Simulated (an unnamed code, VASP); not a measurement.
# Cross-check of InSe between VASP and the unnamed code, part 2 of 3

Wanted: the spread between two codes on one cell, functional and k mesh. The cell is taken from a series of runs on this material, whose earlier steps may have relaxed, scaled, displaced or heated it; both programs get it as it stands.

VASP 6.6.1 and the unnamed code.

So far: Starting point; the unnamed code: zone-centre phonons, PBEsol.

### 3. VASP: zone-centre phonons, PBEsol

Level of this step: PBEsol; plane waves and PAW (In_d, Se) (VASP).

The same cell, functional and mesh now go to VASP, with its own data sets.

Lines of VASP's logs that name or quote its potential files are left out.

Contents of INCAR:

```
SYSTEM = InSe
PREC = Accurate
ENCUT = 500
EDIFF = 1E-08
NELM = 120
ISMEAR = 0
SIGMA = 0.01
LREAL = .FALSE.
ALGO = Normal
GGA = PS
NBANDS = 25
LORBIT = 11
LWAVE = .FALSE.
LCHARG = .FALSE.
ISIF = 2
IBRION = 8
LASPH = .TRUE.
GGA_COMPAT = .FALSE.
EFERMI = MIDGAP
NELMDL = -8
KPAR = 2
```

Contents of POSCAR:

```
InSe
1.0
    4.1559295057      0.0000000000      0.0000000000
   -2.0779647529      3.4607120465      0.0000000000
    0.0000000000      0.0000000000     34.0999600000
In Se
2 2
Direct
    0.3309855104      0.6619710208      0.3633177691
    0.3309855104      0.6619710208      0.2818442780
    0.6690144896      0.3380289792      0.3996179227
    0.6690144896      0.3380289792      0.2455441244
```

Contents of KPOINTS:

```
Automatic mesh
0
Gamma
9 9 1
0 0 0
```

PAW data sets: In_d and Se (PBE family, release 64).

Started as:

```sh
mpirun -np 2 vasp_std
```

What it wrote:

```text
[banner, memory and clock lines left out]
running    2 mpi-ranks, on    1 nodes
 distrk:  each k-point on    1 cores,    2 groups
 distr:  one band on    1 cores,    1 groups

 POSCAR found type information on POSCAR InSe
 POSCAR found :  2 types and       4 ions
|                                                                             |
|               ----> ADVICE to this user running VASP <----                  |
|                                                                             |
|     You enforced a specific xc type in the INCAR file but a different       |
|     [... a line on the potential file left out ...]
|     I HOPE YOU KNOW WHAT YOU ARE DOING!                                     |
|                                                                             |

 LDA part: xc-table for (Slater+PW92), standard interpolation
 POSCAR, INCAR and KPOINTS ok, starting setup
 FFT: planning ... GRIDC
 FFT: planning ... GRID_SOFT
 FFT: planning ... GRID
 WAVECAR not read
 entering main loop
       N       E                     dE             d eps       ncg     rms          rms(c)
DAV:   1     0.299367126396E+03    0.29937E+03   -0.14374E+04  1386   0.111E+03
DAV:   2     0.186230171477E+02   -0.28074E+03   -0.27720E+03  1490   0.284E+02
DAV:   3    -0.149334546904E+02   -0.33556E+02   -0.33356E+02  1683   0.122E+02
DAV:   4    -0.159787254577E+02   -0.10453E+01   -0.10436E+01  1495   0.274E+01
DAV:   5    -0.160177514719E+02   -0.39026E-01   -0.39022E-01  1882   0.477E+00
DAV:   6    -0.160187362227E+02   -0.98475E-03   -0.98474E-03  1835   0.693E-01
DAV:   7    -0.160187576717E+02   -0.21449E-04   -0.21449E-04  2011   0.843E-02
DAV:   8    -0.160187580246E+02   -0.35295E-06   -0.35288E-06  1978   0.115E-02    0.621E+00
DAV:   9    -0.155628167698E+02    0.45594E+00   -0.97997E-01  1672   0.168E+01    0.377E+00
DAV:  10    -0.155298349944E+02    0.32982E-01   -0.45808E-01  1808   0.538E+00    0.817E-01
DAV:  11    -0.155243950921E+02    0.54399E-02   -0.47320E-02  1912   0.268E+00    0.538E-01
DAV:  12    -0.155246273710E+02   -0.23228E-03   -0.64879E-03  1388   0.412E-01    0.114E-01
DAV:  13    -0.155245608472E+02    0.66524E-04   -0.49365E-04  2019   0.245E-01    0.651E-02
DAV:  14    -0.155245357543E+02    0.25093E-04   -0.27841E-04  1470   0.885E-02    0.190E-02
[...]
DAV:  24    -0.155247652574E+02   -0.41164E-06   -0.15652E-09  1177   0.269E-04    0.208E-04
DAV:  25    -0.155247665964E+02   -0.13390E-05   -0.24472E-08  1043   0.342E-04    0.728E-05
DAV:  26    -0.155247670154E+02   -0.41903E-06   -0.31052E-09  1091   0.260E-04    0.519E-05
DAV:  27    -0.155247674108E+02   -0.39545E-06   -0.50417E-09  1026   0.174E-04    0.532E-05
DAV:  28    -0.155247674895E+02   -0.78687E-07    0.60589E-10  1147   0.115E-04    0.315E-05
DAV:  29    -0.155247675249E+02   -0.35355E-07    0.10241E-09   943   0.884E-05    0.931E-06
DAV:  30    -0.155247675402E+02   -0.15331E-07    0.11056E-09   909   0.542E-05    0.743E-06
DAV:  31    -0.155247675448E+02   -0.45993E-08    0.11361E-09   858   0.389E-05
   1 F= -.15524768E+02 E0= -.15524768E+02  d E =0.000000E+00
 Linear response reoptimize wavefunctions to high precision
DAV:   1    -0.155247675477E+02   -0.29358E-08    0.11486E-09   942   0.241E-05
DAV:   2    -0.155247675477E+02    0.43656E-10    0.11609E-09   819   0.135E-05
DAV:   3    -0.155247675477E+02   -0.14552E-10    0.11578E-09   741   0.858E-06
 Linear response DOF=           6
 Linear response progress:
  Degree of freedom:   1/  6
       N       E                     dE             d eps       ncg     rms          rms(c)
RMM:   1    -0.231956286916E+00   -0.23196E+00   -0.10747E-01  2908   0.432E+00
RMM:   2    -0.233809400482E+00   -0.18531E-02   -0.17516E-02  3256   0.104E+00    0.960E-02
RMM:   3    -0.233916290020E+00   -0.10689E-03   -0.23816E-03  3690   0.341E-01    0.372E-02
RMM:   4    -0.233808578681E+00    0.10771E-03   -0.19736E-04  3794   0.117E-01    0.285E-02
RMM:   5    -0.233799023794E+00    0.95549E-05   -0.42787E-05  3819   0.437E-02    0.529E-03
RMM:   6    -0.233786522932E+00    0.12501E-04   -0.39404E-06  4036   0.181E-02    0.225E-03
RMM:   7    -0.233784722035E+00    0.18009E-05   -0.20289E-06  4074   0.627E-03    0.167E-03
RMM:   8    -0.233778420269E+00    0.63018E-05    0.27166E-06  3744   0.294E-03    0.593E-04
RMM:   9    -0.233780659709E+00   -0.22394E-05    0.27809E-07  4025   0.147E-03    0.303E-04
RMM:  10    -0.233780961226E+00   -0.30152E-06    0.97539E-07  4465   0.695E-04    0.287E-04
RMM:  11    -0.233780927224E+00    0.34002E-07    0.27888E-07  3997   0.355E-04    0.151E-04
RMM:  12    -0.233781062227E+00   -0.13500E-06    0.38261E-07  3870   0.221E-04    0.643E-05
RMM:  13    -0.233781067477E+00   -0.52500E-08    0.28574E-08  4104   0.129E-04    0.239E-05
 first order change of Fermi-energy  -0.69415E-05
 force on displaced ion       1 direction 1 :  -4.760  -0.000  -0.000
 Linear response progress:
  Degree of freedom:   2/  6
       N       E                     dE             d eps       ncg     rms          rms(c)
RMM:   1    -0.231436140144E+00   -0.23144E+00   -0.10244E-01  1779   0.435E+00
RMM:   2    -0.233349580735E+00   -0.19134E-02   -0.17256E-02  1984   0.103E+00    0.956E-02
RMM:   3    -0.233461441781E+00   -0.11186E-03   -0.23540E-03  2253   0.341E-01    0.360E-02
[...]
RMM:   3    -0.253010413868E+00    0.35420E-04   -0.31195E-03  2314   0.424E-01    0.587E-02
RMM:   4    -0.252808354226E+00    0.20206E-03   -0.33152E-04  2351   0.127E-01    0.410E-02
RMM:   5    -0.252675710381E+00    0.13264E-03   -0.55558E-05  2285   0.531E-02    0.167E-02
RMM:   6    -0.252636059216E+00    0.39651E-04   -0.19695E-05  2373   0.259E-02    0.544E-03
RMM:   7    -0.252649121351E+00   -0.13062E-04   -0.33367E-06  2344   0.891E-03    0.351E-03
RMM:   8    -0.252657957724E+00   -0.88364E-05   -0.24746E-06  2341   0.496E-03    0.188E-03
RMM:   9    -0.252658140847E+00   -0.18312E-06   -0.31158E-07  2491   0.190E-03    0.198E-03
RMM:  10    -0.252656639942E+00    0.15009E-05   -0.35994E-07  2241   0.936E-04    0.422E-03
RMM:  11    -0.252656137863E+00    0.50208E-06    0.59022E-08  2124   0.119E-03    0.922E-04
RMM:  12    -0.252655928623E+00    0.20924E-06   -0.43773E-08  2460   0.547E-04    0.801E-04
RMM:  13    -0.252656046397E+00   -0.11777E-06   -0.17872E-07  2116   0.312E-04    0.275E-04
RMM:  14    -0.252655962918E+00    0.83479E-07   -0.23390E-07  2263   0.349E-04    0.401E-04
RMM:  15    -0.252656078134E+00   -0.11522E-06    0.78864E-08  2373   0.147E-04    0.389E-04
RMM:  16    -0.252656167568E+00   -0.89434E-07    0.44794E-08  2425   0.139E-04    0.259E-04
RMM:  17    -0.252656162634E+00    0.49349E-08    0.80643E-08  2471   0.683E-05    0.164E-04
 first order change of Fermi-energy   0.28791E+00
 force on displaced ion       1 direction 3 :   0.000  -0.206 -11.000
 Linear response progress:
  Degree of freedom:   4/  6
       N       E                     dE             d eps       ncg     rms          rms(c)
RMM:   1    -0.828097027686E-01   -0.82810E-01    0.81978E-02  4145   0.148E+00
RMM:   2    -0.802950609336E-01    0.25146E-02   -0.15784E-03  3056   0.507E-01    0.117E-01
RMM:   3    -0.808488803011E-01   -0.55382E-03   -0.10649E-03  3796   0.201E-01    0.475E-02
RMM:   4    -0.810307991331E-01   -0.18192E-03   -0.13531E-04  3771   0.638E-02    0.157E-02
RMM:   5    -0.810936910282E-01   -0.62892E-04   -0.12973E-05  3949   0.218E-02    0.671E-03
RMM:   6    -0.810840380992E-01    0.96529E-05   -0.15286E-06  3889   0.704E-03    0.226E-03
RMM:   7    -0.810854552886E-01   -0.14172E-05   -0.12433E-07  3989   0.221E-03    0.858E-04
RMM:   8    -0.810886158014E-01   -0.31605E-05   -0.49235E-07  3901   0.102E-03    0.301E-04
RMM:   9    -0.810889183339E-01   -0.30253E-06   -0.34060E-07  4083   0.371E-04    0.108E-04
RMM:  10    -0.810887929946E-01    0.12534E-06    0.22601E-08  4280   0.153E-04    0.225E-05
RMM:  11    -0.810888188212E-01   -0.25827E-07   -0.21926E-08  4232   0.656E-05    0.128E-05
RMM:  12    -0.810888079685E-01    0.10853E-07    0.43613E-09  3965   0.378E-05    0.467E-06
RMM:  13    -0.810888154540E-01   -0.74855E-08   -0.22151E-08  3972   0.276E-05    0.956E-07
 first order change of Fermi-energy  -0.82744E-04
 force on displaced ion       3 direction 1 :  -4.922  -0.004   0.001
 Linear response progress:
  Degree of freedom:   5/  6
       N       E                     dE             d eps       ncg     rms          rms(c)
RMM:   1    -0.822036651946E-01   -0.82204E-01    0.79156E-02  2514   0.147E+00
RMM:   2    -0.797531854833E-01    0.24505E-02   -0.15639E-03  1868   0.504E-01    0.114E-01
RMM:   3    -0.802975999383E-01   -0.54441E-03   -0.10371E-03  2305   0.199E-01    0.468E-02
RMM:   4    -0.804764498331E-01   -0.17885E-03   -0.13962E-04  2309   0.656E-02    0.154E-02
RMM:   5    -0.805386722921E-01   -0.62222E-04   -0.14090E-05  2426   0.219E-02    0.657E-03
RMM:   6    -0.805316799283E-01    0.69924E-05   -0.14222E-06  2389   0.636E-03    0.218E-03
RMM:   7    -0.805330485140E-01   -0.13686E-05   -0.16705E-07  2394   0.219E-03    0.803E-04
RMM:   8    -0.805361094611E-01   -0.30609E-05   -0.71364E-08  2341   0.102E-03    0.282E-04
RMM:   9    -0.805363636965E-01   -0.25424E-06    0.15427E-08  2519   0.377E-04    0.158E-04
RMM:  10    -0.805363483731E-01    0.15323E-07   -0.15529E-07  2660   0.134E-04    0.109E-04
RMM:  11    -0.805362366485E-01    0.11172E-06    0.17305E-08  2158   0.783E-05    0.287E-05
RMM:  12    -0.805361867675E-01    0.49881E-07   -0.10850E-07  2466   0.449E-05    0.105E-05
RMM:  13    -0.805361960715E-01   -0.93040E-08   -0.49039E-08  2465   0.305E-05    0.575E-06
 first order change of Fermi-energy   0.57138E-02
 force on displaced ion       3 direction 2 :   0.000  -5.048  -0.209
 Linear response progress:
  Degree of freedom:   6/  6
       N       E                     dE             d eps       ncg     rms          rms(c)
RMM:   1    -0.111086043763E+00   -0.11109E+00    0.92107E-02  2452   0.148E+00
RMM:   2    -0.109720915481E+00    0.13651E-02   -0.17363E-03  1903   0.456E-01    0.117E-01
RMM:   3    -0.109756661746E+00   -0.35746E-04   -0.62494E-04  2270   0.192E-01    0.471E-02
RMM:   4    -0.109754323734E+00    0.23380E-05   -0.12912E-04  2397   0.581E-02    0.225E-02
RMM:   5    -0.109736525052E+00    0.17799E-04   -0.37804E-05  2374   0.311E-02    0.876E-03
RMM:   6    -0.109720740549E+00    0.15785E-04   -0.12460E-05  2246   0.113E-02    0.600E-03
RMM:   7    -0.109717439009E+00    0.33015E-05    0.18233E-07  2448   0.371E-03    0.483E-03
RMM:   8    -0.109719395773E+00   -0.19568E-05   -0.95809E-07  2257   0.213E-03    0.151E-03
RMM:   9    -0.109718151472E+00    0.12443E-05   -0.40008E-08  2427   0.150E-03    0.337E-04
RMM:  10    -0.109718360776E+00   -0.20930E-06   -0.35312E-07  2417   0.539E-04    0.484E-04
RMM:  11    -0.109719154368E+00   -0.79359E-06   -0.12545E-07  2258   0.373E-04    0.116E-04
RMM:  12    -0.109719379688E+00   -0.22532E-06   -0.50947E-08  2410   0.186E-04    0.258E-04
RMM:  13    -0.109720810111E+00   -0.14304E-05    0.80050E-08  2390   0.388E-04    0.127E-04
RMM:  14    -0.109720976936E+00   -0.16683E-06   -0.63394E-09  2364   0.146E-04    0.129E-04
RMM:  15    -0.109720944004E+00    0.32932E-07   -0.12216E-08  2392   0.887E-05    0.181E-05
RMM:  16    -0.109720914458E+00    0.29546E-07   -0.22040E-08  2459   0.443E-05    0.183E-05
RMM:  17    -0.109720894785E+00    0.19674E-07   -0.61334E-09  2378   0.464E-05    0.619E-06
RMM:  18    -0.109720880057E+00    0.14727E-07    0.42555E-08  2373   0.333E-05    0.748E-06
RMM:  19    -0.109720864274E+00    0.15784E-07    0.14045E-08  2394   0.329E-05    0.225E-06
RMM:  20    -0.109720862402E+00    0.18712E-08    0.52504E-08  2193   0.238E-05    0.129E-06
 first order change of Fermi-energy  -0.37528E+00
 force on displaced ion       3 direction 3 :   0.000  -0.217  -6.183
 Linear response finished
```

(Continued in part 3 of 3.)

[Lines on the potential files, build, host, timing and source positions are cut from VASP's logs without a mark.]

[Logs are printed without paths, hosts, clocks, repeated set-up lines and the standing remarks that a program may print on its own settings, such as how far it seeks lower states.]

[Hosts, paths, dates, database ids (printed as entryN), source tags and the programs' standing remarks are cut or masked in the printed files.]

[VASP runs that did not converge can be left out without a line of their own.]
